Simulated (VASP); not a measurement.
Wanted: the native input for a VASP 6.6.1 run.

- Task: relaxation of cell and atoms
- Functional: revPBE
- Potentials or basis: VASP PAW PBE potentials, release 64 (Eu, Mo_sv)
- Cutoff: 600 eV
- k mesh: 6 × 6 × 6
- Occupations: fermi-dirac, width 0.05 eV
- Spin: collinear spin, ferromagnetic start
- Starting moments: [7.0, 1.0] μB
- Further INCAR settings: ALGO = Normal; EDIFF = 1e-07; IBRION = 2; EDIFFG = -0.02; NSW = 60; ISIF = 3

The structure of EuMo lies in POSCAR:

```
EuMo
1.0
    3.5314500000      0.0000000000      0.0000000000
    0.0000000000      3.5314500000      0.0000000000
    0.0000000000      0.0000000000      3.5314500000
Eu Mo
1 1
Direct
    0.5000000000      0.5000000000      0.5000000000
    0.0000000000      0.0000000000      0.0000000000
```

The cell was built by a generator and needn't be a form met in nature.

The input as run:

INCAR

```
SYSTEM = EuMo
  PREC = Accurate
  ENCUT = 600
  EDIFF = 1E-7
  ISMEAR = -1
  SIGMA = 0.05
  LREAL = .False.
  LASPH = .True.
  NELM = 100
  ALGO = Normal
  ISIF = 3
  LWAVE = .False.
  LCHARG = .False.
  ISPIN = 2
  MAGMOM = 7 1
  LORBIT = 11
  LMAXMIX = 6
  GGA = RE
  IBRION = 2
  NSW = 60
  EDIFFG = -0.02
```

KPOINTS

```
Automatic mesh
0
Gamma
  6 6 6
  0 0 0
```

Potentials or basis: VASP PAW PBE potentials, release 64 (Eu, Mo_sv).

Run with:

```bash
$ cat potpaw_PBE.64/Eu/POTCAR potpaw_PBE.64/Mo_sv/POTCAR > POTCAR
$ mpirun -np 1 vasp_std > vasp.out
```

Results of the run:

```json
{
  "Relaxed volume": "24.39 Å³/atom",
  "Relaxed cell": "a = 3.654 Å, b = 3.654 Å, c = 3.654 Å, α = 90.00°, β = 90.00°, γ = 90.00°",
  "Space group after relaxing (to 0.05 Å)": "Pm-3m (No. 221)",
  "Energy gained by relaxing": "29.4 meV/atom",
  "Ionic steps": "4",
  "Pressure after relaxing": "0.1 GPa",
  "Band gap on the k mesh": "none (metal or under the smearing width)",
  "Net moment": "4.00 μB per cell",
  "Site moments": "Eu +6.29; Mo -2.17 μB",
  "Valence electrons inside the program's atomic spheres": "Eu 14.78; Mo 12.28"
}
```

Caveat: the PAW data sets were made with another functional, which shifts forces and pressure a little; spin-orbit coupling is left out, which moves the levels of the heavy elements; without U or exact exchange the f levels are misplaced, which can close gaps and shift moments and volumes.

Wall time 7 min on 1 thread of AMD EPYC 9R45 96-Core Processor (Zen 5), on a shared host, peak memory 0.2 GiB.
